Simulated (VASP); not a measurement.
VASP ran on this input.

**POSCAR**
```
Rb
1
   -2.8815000000     2.8815000000     2.8815000000
    2.8815000000    -2.8815000000     2.8815000000
    2.8815000000     2.8815000000    -2.8815000000
Rb
1
Direct
  0.0000000000   0.0000000000   0.0000000000
```

KPOINTS:
```
Automatic mesh
0
Gamma
7 7 7
0 0 0
```

INCAR:
```
SYSTEM = Rb
PREC = Accurate
ENCUT = 400
EDIFF = 1E-6
NELM = 100
ALGO = Normal
LREAL = .FALSE.
LASPH = .TRUE.
ISMEAR = -1
SIGMA = 0.8
GGA = PE
LMAXMIX = 4
LWAVE = .FALSE.
LCHARG = .FALSE.
ISIF = 2
```

POTCAR, in this order: Rb_sv (PBE.64 set). Program: vasp_std.

The resulting files:

**standard output**
```
 POSCAR found type information on POSCAR Rb
 POSCAR found :  1 types and       1 ions
 Reading from existing POTCAR
 Reading from existing POTCAR
 LDA part: xc-table for (Slater+PW92), standard interpolation
 POSCAR, INCAR and KPOINTS ok, starting setup
 WAVECAR not read
 entering main loop
       N       E                     dE             d eps       ncg     rms          rms(c)
DAV:   1     0.385443652601E+02    0.38544E+02   -0.29018E+03   320   0.663E+02
DAV:   2     0.487010343747E+00   -0.38057E+02   -0.36906E+02   368   0.126E+02
DAV:   3    -0.173752211498E+01   -0.22245E+01   -0.22192E+01   408   0.345E+01
DAV:   4    -0.181769040004E+01   -0.80168E-01   -0.80013E-01   544   0.537E+00
DAV:   5    -0.181817795737E+01   -0.48756E-03   -0.48533E-03   480   0.311E-01    0.137E+00
DAV:   6    -0.181984153607E+01   -0.16636E-02   -0.15417E-03   504   0.317E-01    0.792E-01
DAV:   7    -0.182137945959E+01   -0.15379E-02   -0.25757E-03   400   0.418E-01    0.426E-02
DAV:   8    -0.182153492209E+01   -0.15546E-03   -0.15777E-04   464   0.934E-02    0.108E-02
DAV:   9    -0.182154008924E+01   -0.51671E-05   -0.14315E-05   536   0.164E-02    0.624E-03
DAV:  10    -0.182154090836E+01   -0.81912E-06   -0.74864E-06   440   0.893E-03

 -----------------------------------------------------------------------------
|                                                                             |
|           W    W    AA    RRRRR   N    N  II  N    N   GGGG   !!!           |
|           W    W   A  A   R    R  NN   N  II  NN   N  G    G  !!!           |
|           W    W  A    A  R    R  N N  N  II  N N  N  G       !!!           |
|           W WW W  AAAAAA  RRRRR   N  N N  II  N  N N  G  GGG   !            |
|           WW  WW  A    A  R   R   N   NN  II  N   NN  G    G                |
|           W    W  A    A  R    R  N    N  II  N    N   GGGG   !!!           |
|                                                                             |
|     Your highest band is occupied at some k-points! Unless you are          |
|     performing a calculation for an insulator or semiconductor, without     |
|     unoccupied bands, you have included TOO FEW BANDS!! Please increase     |
|     the parameter NBANDS in file INCAR to ensure that the highest band      |
|     is unoccupied at all k-points. It is always recommended to include      |
|     a few unoccupied bands to accelerate the convergence of                 |
|     molecular-dynamics runs (even for insulators or semiconductors),        |
|     since the presence of unoccupied bands improves wavefunction            |
|     prediction and helps to suppress 'band-crossings'.                      |
|                                                                             |
 -----------------------------------------------------------------------------

   1 F= -.18215409E+01 E0= -.10221707E+01  d E =-.159874E+01
```

File OUTCAR:
```
------------------------ aborting loop because EDIFF is reached ----------------------------------------
  FORCE on cell =-STRESS in cart. coord.  units (eV):
  Direction    XX          YY          ZZ          XY          YZ          ZX
  --------------------------------------------------------------------------------------
  Total        0.1892775      0.1892775      0.1892775      0.0000000      0.0000000     -0.0000000
  in kB        3.1687926      3.1687926      3.1687926      0.0000000      0.0000000     -0.0000000
  external PRESSURE =       3.1687926 kB  Pullay stress =       0.0000000 kB
  volume of cell :       95.70
      direct lattice vectors                 reciprocal lattice vectors
    -2.881500000  2.881500000  2.881500000     0.000000000  0.173520736  0.173520736
     2.881500000 -2.881500000  2.881500000     0.173520736  0.000000000  0.173520736
     2.881500000  2.881500000 -2.881500000     0.173520736  0.173520736  0.000000000
 POSITION                                       TOTAL-FORCE (eV/Angst)
 -----------------------------------------------------------------------------------
      0.00000      0.00000      0.00000        -0.000000      0.000000     -0.000000
 -----------------------------------------------------------------------------------
    total drift:                               -0.000000     -0.000000      0.000000
  FREE ENERGIE OF THE ION-ELECTRON SYSTEM (eV)
  ---------------------------------------------------
  free  energy   TOTEN  =        -1.8215409084 eV

  energy  without entropy=       -0.2228005239  energy(sigma->0) =       -1.02217072
```
(Selected blocks of OUTCAR.)

Task: Read the log: what went wrong, and how is it fixed?

Result: The cause: SIGMA is far too large. The run ends without an error. Against the sound run, the energy per atom (σ→0) falls by 0.086 eV/atom; the pressure increases by 0.45 GPa. To mend it, set ISMEAR = 1, set SIGMA = 0.1.

The mended run (PBE GGA, plane waves, VASP's PBE PAW potentials (set 64)) converges, and its OSZICAR ends with
```
   1 F= -.93581693E+00 E0= -.93579332E+00  d E =-.708402E-04
```

The compound is Rb in the bcc structure. The cell was not relaxed at this level. The faulty run's warning about too few bands came from the wide smearing, which partly fills the highest band; with SIGMA = 0.1 the same 8 bands give no warning.
